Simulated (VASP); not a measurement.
VASP runs on Na$_{2}$S (antifluorite) share one base input (PBE GGA, plane waves, VASP's PBE PAW potentials (set 64)) and change the settings named in each case.

**KPOINTS**
```
kpoints
0
G
  5 5 5
```

**INCAR**
```
SYSTEM = Na2S
PREC = Accurate
ENCUT = 400
EDIFF = 1E-6
NELM = 100
ALGO = Normal
LREAL = .FALSE.
LASPH = .TRUE.
ISMEAR = 0
SIGMA = 0.05
GGA = PE
LWAVE = .FALSE.
LCHARG = .FALSE.
ISIF = 2
```

### POSCAR
```
Na2S
1
    0.0000000000     3.3534930000     3.2558360000
    3.3010030000     0.0000000000     3.2558360000
    3.3010030000     3.3534930000     0.0000000000
Na S
2 1
Direct
  0.2500000000   0.2500000000   0.2500000000
  0.7500000000   0.7500000000   0.7500000000
 -0.0056700000   0.0056700000   0.0056700000
```

POTCAR, in this order: Na_pv S (PBE.64 set). Program: vasp_std.

```
change        E(σ→0) (eV/atom)  pressure (GPa)  largest force (eV/Å)  gap on the mesh (eV)  electronic steps
------------  ----------------  --------------  --------------------  --------------------  ----------------
base run               -3.3227           -0.65                 0.095                  2.36                13
EDIFF = 1E-2                 …               …                     …                     …                 …
EDIFF = 1E-3           -3.3221           -0.60                 0.094                  2.33                 9
EDIFF = 1E-4           -3.3221           -0.69                 0.095                  2.33                 9
EDIFF = 1E-5           -3.3227           -0.65                 0.095                  2.36                13
EDIFF = 1E-8           -3.3227           -0.62                 0.095                  2.36                19
```

Task: Complete the blanks.

Result: 
- EDIFF = 1E-2, E(σ→0) (eV/atom): -3.3221
- EDIFF = 1E-2, pressure (GPa): -0.82
- EDIFF = 1E-2, largest force (eV/Å): 0.093
- EDIFF = 1E-2, gap on the mesh (eV): 2.34
- EDIFF = 1E-2, electronic steps: 8

The compound is Na2S in the antifluorite structure. The cubic cell is strained to an orthorhombic one and was not relaxed at this level, and the S atom is displaced from its ideal site.
